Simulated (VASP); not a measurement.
# H14CO8 in VASP: a series of runs

The runs below take H14CO8 through single point, molecular dynamics, with PBE+D3(BJ).

Everything below comes from runs of VASP 6.6.1. Logs are shortened: lines on timing, memory, paths and dates and some standing lists are left out, and cuts for length are marked.

## (1) The cell of the first run

The cell holds an amorphous packing of atoms, 23 atoms: a = 6.025 Å, b = 6.025 Å, c = 6.025 Å, α = 90.00°, β = 90.00°, γ = 90.00°.

## (2) Single point, PBE+D3(BJ)

File INCAR:

```
SYSTEM = H14CO8
PREC = Accurate ; ENCUT = 520
EDIFF = 1E-6 ; ISMEAR = -1
SIGMA = 0.02 ; LREAL = Auto
LASPH = .True. ; NELM = 100
ALGO = Normal ; ISIF = 2
LWAVE = .False. ; LCHARG = .False.
GGA = PE ; IVDW = 12
NBANDS = 50
```

File KPOINTS:

```
regular mesh
0
Gamma
  1 1 1
  0 0 0
```

File POSCAR:

```
H14CO8
1.0
    6.0248970000      0.0000000000      0.0000000000
    0.0000000000      6.0248970000      0.0000000000
    0.0000000000      0.0000000000      6.0248970000
O H C
8 14 1
Direct
    0.3207191758      0.3057811611      0.7012402038
    0.5717940074      0.2450996258      1.0834044134
    0.7561623045      0.3412174515      0.4411693677
    0.9839172354      1.0161833472      0.7386516317
    0.1950904721      0.7223028045      0.5098178442
    0.2055802780      0.0828727860      0.2491660853
    0.7153981222      0.7288589332     -0.1303092816
    0.7407263560      0.7932915700      0.2210660199
    0.1850322088      0.2537470765      0.7685774545
    0.2892829537      0.4520575207      0.6121764405
    0.5145482155      0.2862787530      0.9326300516
    0.6209732714      0.0696277463      1.0868235590
    0.7466517685      0.3102459677      0.2882206949
    0.6273800199      0.4221482956      0.4704312787
    0.8887122884      1.0863920163      0.6388490957
    1.0906410516      0.9359164148      0.6393470295
    0.1723846897      0.8717493428      0.4137332140
    0.0583578441      0.6605092170      0.4952283832
    0.0558183816      0.1219107978      0.2723698015
    0.2728677353      0.1899617537      0.1588574875
    0.8188023795      0.8581889450     -0.1389235368
    0.5108137118      0.6029812626      0.0975120405
    0.6534385567      0.7026676141      0.0694451706
```

Potentials or basis: VASP PAW PBE potentials, release 64 (O, H, C).

Command:

```bash
> cat potpaw_PBE.64/O/POTCAR potpaw_PBE.64/H/POTCAR potpaw_PBE.64/C/POTCAR > POTCAR
> mpirun -np 1 vasp_gam > vasp.out
```

OUTCAR:

```text
SYSTEM = H14CO8
   PREC = Accurate
   ENCUT = 520
   EDIFF = 1E-6
   ISMEAR = -1
   LREAL = Auto
   LASPH = .True.
   NELM = 100
   ISIF = 2
   GGA = PE
   IVDW = 12
 IVDW          = 12

 ion  position               nearest neighbor table
   1  0.321  0.306  0.701-   9 0.96  10 1.05
   2  0.572  0.245  0.083-  11 1.00  12 1.10
   3  0.756  0.341  0.441-  14 0.93  13 0.94
   4  0.984  0.016  0.739-  15 0.93  16 1.00
   5  0.195  0.722  0.510-  18 0.91  17 1.08
   6  0.206  0.083  0.249-  20 0.94  19 0.94
   7  0.715  0.729  0.870-  21 1.00  23 1.27
   8  0.741  0.793  0.221-  23 1.19
   9  0.185  0.254  0.769-   1 0.96
  10  0.289  0.452  0.612-   1 1.05
  11  0.515  0.286  0.933-   2 1.00
  12  0.621  0.070  0.087-   2 1.10
  13  0.747  0.310  0.288-   3 0.94
  14  0.627  0.422  0.470-   3 0.93
  15  0.889  0.086  0.639-   4 0.93
  16  0.091  0.936  0.639-   4 1.00
  17  0.172  0.872  0.414-   5 1.08
  18  0.058  0.661  0.495-   5 0.91
  19  0.056  0.122  0.272-   6 0.94
  20  0.273  0.190  0.159-   6 0.94
  21  0.819  0.858  0.861-   7 1.00
  22  0.511  0.603  0.098-  23 1.06
  23  0.653  0.703  0.069-  22 1.06   8 1.19   7 1.27

  LATTYP: Found a simple cubic cell.
 ALAT       =     6.0248970000

  Lattice vectors:

 A1 = (   6.0248970000,   0.0000000000,   0.0000000000)
 A2 = (   0.0000000000,   6.0248970000,   0.0000000000)
 A3 = (   0.0000000000,   0.0000000000,   6.0248970000)

Analysis of symmetry for initial positions (statically):
=====================================================================
 Subroutine PRICEL returns:
 Original cell was already a primitive cell.

 Routine SETGRP: Setting up the symmetry group for a
 simple cubic supercell.

 Subroutine GETGRP returns: Found  1 space group operations
 (whereof  1 operations were pure point group operations)
 out of a pool of 48 trial point group operations.

The static configuration has the point symmetry C_1 .

Analysis of symmetry for dynamics (positions and initial velocities):
=====================================================================
 Subroutine PRICEL returns:
 Original cell was already a primitive cell.

 Routine SETGRP: Setting up the symmetry group for a
 simple cubic supercell.

 Subroutine GETGRP returns: Found  1 space group operations
 (whereof  1 operations were pure point group operations)
 out of a pool of 48 trial point group operations.

The dynamic configuration has the point symmetry C_1 .

 Subroutine INISYM returns: Found  1 space group operations
 (whereof  1 operations are pure point group operations),
 and found     1 'primitive' translations

----------------------------------------------------------------------------------------

                                     Primitive cell

  volume of cell :     218.7000

  direct lattice vectors                    reciprocal lattice vectors
     6.024897000  0.000000000  0.000000000     0.165977941  0.000000000  0.000000000
     0.000000000  6.024897000  0.000000000     0.000000000  0.165977941  0.000000000
     0.000000000  0.000000000  6.024897000     0.000000000  0.000000000  0.165977941

  length of vectors
     6.024897000  6.024897000  6.024897000     0.165977941  0.165977941  0.165977941

  position of ions in fractional coordinates (direct lattice)
     0.320719176  0.305781161  0.701240204
     0.571794007  0.245099626  0.083404413
     0.756162305  0.341217452  0.441169368
     0.983917235  0.016183347  0.738651632
     0.195090472  0.722302805  0.509817844
     0.205580278  0.082872786  0.249166085
[... 15 lines left out ...]
     0.510813712  0.602981263  0.097512040
     0.653438557  0.702667614  0.069445171

  ion indices of the primitive-cell ions
   primitive index   ion index
                 1           1
                 2           2
                 3           3
                 4           4
                 5           5
                 6           6
[... 15 lines left out ...]
                22          22
                23          23

----------------------------------------------------------------------------------------

 KPOINTS: regular mesh

Automatic generation of k-mesh.
 Grid dimensions read from file:
 generate k-points for:    1    1    1

 Generating k-lattice:

  Cartesian coordinates                     Fractional coordinates (reciprocal lattice)
     0.165977941  0.000000000  0.000000000     1.000000000  0.000000000  0.000000000
     0.000000000  0.165977941  0.000000000     0.000000000  1.000000000  0.000000000
     0.000000000  0.000000000  0.165977941     0.000000000  0.000000000  1.000000000

  Length of vectors
     0.165977941  0.165977941  0.165977941

  Shift w.r.t. Gamma in fractional coordinates (k-lattice)
     0.000000000  0.000000000  0.000000000

 Subroutine IBZKPT returns following result:
 ===========================================

 Found      1 irreducible k-points:

 Following reciprocal coordinates:
            Coordinates               Weight
  0.000000  0.000000  0.000000      1.000000
   k-points           NKPTS =      1   k-points in BZ     NKDIM =      1   number of bands    NBANDS=     50
   number of dos      NEDOS =    301   number of ions     NIONS =     23
   total plane-waves  NPLWV = 110592
   dimension x,y,z NGX =    48 NGY =   48 NGZ =   48
   dimension x,y,z NGXF=    96 NGYF=   96 NGZF=   96
   ions per type =               8  14   1
   NGX,Y,Z   is equivalent  to a cutoff of  13.24, 13.24, 13.24 a.u.
   NGXF,Y,Z  is equivalent  to a cutoff of  26.49, 26.49, 26.49 a.u.
 SYSTEM =  H14CO8
   PREC   = accura    normal or accurate (medium, high low for compatibility)
   ISTART =      0    job   : 0-new  1-cont  2-samecut
   ICHARG =      2    charge: 1-file 2-atom 10-const
   ISPIN  =      1    spin polarized calculation?
   LNONCOLLINEAR =      F non collinear calculations
   LSORBIT =      F    spin-orbit coupling
   LASPH  =      T    aspherical Exc in radial PAW
   ENCUT  =  520.0 eV  38.22 Ry    6.18 a.u.  11.20 11.20 11.20*2*pi/ulx,y,z
   NELM   =    100;   NELMIN=  2; NELMDL= -5     # of ELM steps
   EDIFF  = 0.1E-05   stopping-criterion for ELM
   LREAL  =      T    real-space projection
   EDIFFG = 0.1E-04   stopping-criterion for IOM
   NSW    =      0    number of steps for IOM
   IBRION =     -1    ionic relax: 0-MD 1-quasi-New 2-CG
   NFREE  =      0    steps in history (QN), initial steepest desc. (CG)
   ISIF   =      2    stress and relaxation
   ISYM   =      2    0-nonsym 1-usesym 2-fastsym
   POTIM  = 0.5000    time-step for ionic-motion
   TEBEG  =    0.0;   TEEND  =   0.0 temperature during run
   PSTRESS=    0.0 pullay stress
   NELECT =      66.0000    total number of electrons
   NUPDOWN=      -1.0000    fix difference up-down
   EMIN   =  10.00;   EMAX   =-10.00  energy-range for DOS
   EFERMI =   0.00;   METHOD = LEGACY
   ISMEAR =    -1;   SIGMA  =   0.02  broadening in eV -4-tet -1-fermi 0-gaus
   EFERMI_NEDOS =   21; number of points for ismear=-14 and -15
   IALGO  =     38    algorithm
   IMIX   =      4    mixing-type and parameters
     AMIX     =   0.40;   BMIX     =  1.00
     AMIX_MAG =   1.60;   BMIX_MAG =  1.00
  volume/ion in A,a.u.               =       9.51        64.17
  Fermi-wavevector in a.u.,A,eV,Ry     =   1.098095  2.075098 16.406072  1.205812
  Thomas-Fermi vector in A             =   2.234466
   LORBIT       =      0    0 simple, 1 ext, 2 COOP (PROOUT), +10 PAW based schemes
   GGA     = PE    functional components
   LHFCALC =     F    Hartree Fock is set to
   AEXX    =    0.0000 exact exchange contribution
   IVDW    =    12    specifies the selected vdW correction
   LEPSILON=     F    determine dielectric tensor
   LRPA    =     F    only Hartree local field effects (RPA)
 non-spin polarized calculation
  energy-cutoff  :      520.00
  volume of cell :      218.70
 maximum number of plane-waves:      2944
 NGX is ok and might be reduce to    48
   NGX = 23   NGY = 23   NGZ = 23

 number of electron      65.9999993 magnetization

 Free energy of the ion-electron system (eV)
  ---------------------------------------------------
  ext. energy  EPLUGINS =         0.00000000
  ---------------------------------------------------
  free energy    TOTEN  =      -115.35404188 eV

  energy without entropy =     -115.35404188  energy(sigma->0) =     -115.35404188

 E-fermi :  -2.4156     XC(G=0):  -7.2378

 val. band max:       -2.9275089128   @ k =   0.0000   0.0000   0.0000
 cond. band min:       2.0133635461   @ k =   0.0000   0.0000   0.0000
 fundamental gap:      4.9408724589
 Fermi energy:        -2.4155725669

 k-point     1 :       0.0000    0.0000    0.0000
  band No.  band energies     occupation
      1     -24.8266      2.00000
      2     -22.7147      2.00000
      3     -22.3124      2.00000
      4     -22.0935      2.00000
      5     -21.8580      2.00000
      6     -21.7060      2.00000
[... 37 lines left out ...]
     44       7.7757      0.00000
     45       7.9163      0.00000
 [bands above 45 left out]

------------------------ aborting loop because EDIFF is reached ----------------------------------------

 Edisp (eV)   -0.92867

 E8    (eV) :    -0.1967

  FORCE on cell =-STRESS in cart. coord.  units (eV):
  Direction    XX          YY          ZZ          XY          YZ          ZX
  --------------------------------------------------------------------------------------
  -------------------------------------------------------------------------------------
  Total      11.60920     0.71696    13.04499     5.67476     4.07431    -0.70571
  in kB      85.04795     5.25236    95.56647    41.57279    29.84806    -5.16994
  external pressure =       61.96 kB  Pullay stress =        0.00 kB

 VOLUME and BASIS-vectors are now :
 -----------------------------------------------------------------------------
  energy-cutoff  :      520.00
  volume of cell :      218.70
      direct lattice vectors                 reciprocal lattice vectors
     6.024897000  0.000000000  0.000000000     0.165977941  0.000000000  0.000000000
     0.000000000  6.024897000  0.000000000     0.000000000  0.165977941  0.000000000
     0.000000000  0.000000000  6.024897000     0.000000000  0.000000000  0.165977941

 POSITION                                       TOTAL-FORCE (eV/Angst)
 -----------------------------------------------------------------------------------
      1.93230      1.84230      4.22490         0.996225      2.499616     -1.077974
      3.44500      1.47670      0.50250         0.584228     -3.274102     -0.896417
      4.55580      2.05580      2.65800         2.825504     -0.656673      2.177812
      5.92800      0.09750      4.45030         1.338930     -0.486535      1.498019
      1.17540      4.35180      3.07160         2.991405      3.665530     -1.077091
      1.23860      0.49930      1.50120        -0.662703     -2.259721      1.382360
[... 15 lines left out ...]
      3.07760      3.63290      0.58750        -1.195930     -1.217243     -0.116556
      3.93690      4.23350      0.41840        -0.941776     -0.607518     -0.502025
 -----------------------------------------------------------------------------------
    total drift:                               -0.004294      0.003090     -0.007928

  FREE ENERGIE OF THE ION-ELECTRON SYSTEM (eV)
  ---------------------------------------------------
  free  energy   TOTEN  =      -116.2827153789 eV

  energy  without entropy=     -116.2827153789  energy(sigma->0) =     -116.28271538
```

Wall time 21 s (1 thread of Intel Xeon Platinum 8488C (Sapphire Rapids), shared host); peak memory 0.31 GiB.

What came out:

```
Free energy                : -116.2827 eV
Pressure                   : 6.2 GPa
Largest force              : 4.852 eV/Å
Band gap on the k mesh     : 4.94 eV
Dispersion energy per atom : -0.040 eV
```

Forces on the atoms (eV/Å):
```
O    0.996  2.500 -1.078
O    0.584 -3.274 -0.896
O    2.826 -0.657  2.178
O    1.339 -0.487  1.498
O    2.991  3.666 -1.077
O   -0.663 -2.260  1.382
O   -0.775 -0.782 -2.514
O    1.665  2.358  3.645
H   -0.806 -0.188 -0.154
H    0.252 -1.978  1.556
H    0.212 -0.542 -0.080
H   -1.070  3.513 -0.154
H   -0.459 -0.249 -1.900
H   -1.683  0.985  0.641
H   -1.932  1.720 -1.653
H   -0.136 -0.312  1.209
H    1.681 -2.299  0.194
H   -4.019 -2.159 -0.444
H   -1.509  0.633 -0.094
H    1.504  1.406 -0.983
H    1.139  0.229 -0.657
H   -1.196 -1.217 -0.117
C   -0.942 -0.608 -0.502
```

Stress tensor (GPa, compression positive):
```
 8.50  4.16 -0.52
 4.16  0.53  2.98
-0.52  2.98  9.56
```

Caveat: the k points lie up to 1.04 Å⁻¹ apart.

[end of part 1 of 2]
